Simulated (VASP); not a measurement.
Runs of VASP 6.6.1 on InF. The structure is cubic, space group Pm-3m (No. 221). Conventional cell: a = 3.228 Å, b = 3.228 Å, c = 3.228 Å, α = 90.00°, β = 90.00°, γ = 90.00°. In (site symmetry m-3m) is surrounded by 8 F at 2.80 Å. F (site symmetry m-3m) has 8 In at 2.80 Å as nearest neighbours. The cell comes from a database or a generator and needn't be the stable form of this composition.

```csv
cell,k mesh,smearing,mesh quality,gap on the mesh (eV),pressure (GPa)
"Pm-3m, 16.82 Å³/atom",6 × 6 × 6,gaussian 0.05 eV,not flagged,none,-0.7
"Pm-3m, 10.76 Å³/atom",6 × 6 × 6,gaussian 0.05 eV,coarse,none,80.4
"Pm-3m, 14.67 Å³/atom",14 × 14 × 14,fermi-dirac 0.15 eV,not flagged,none,(a)
"Pm-3m, 8.61 Å³/atom",6 × 6 × 6,gaussian 0.05 eV,coarse,none,210.3
```

Alike in all rows: task single point; level LDA; potentials or basis VASP PAW LDA potentials, release 64 (In_d, F); no spin polarisation; cutoff (eV) 520.

Question: Fill in the values left out.

Answer: (a) 10.1.

Caveats: some runs use coarse meshes; the pressure on the cell as given is tens of GPa (some runs).

A k mesh can miss the band edges, and the runs leave out spin-orbit coupling on In.

A gap of «none» marks a metal or a gap under the smearing width.

Time and hardware: 4 timed runs behind this (LDA single point; inputs of 2 atoms) took 5 to 25 s of wall time each, on one MPI rank of Intel Xeon Platinum 8488C (Sapphire Rapids). Launch command: `mpirun -np 1 vasp_std > vasp.out`. The hosts were shared with other jobs.
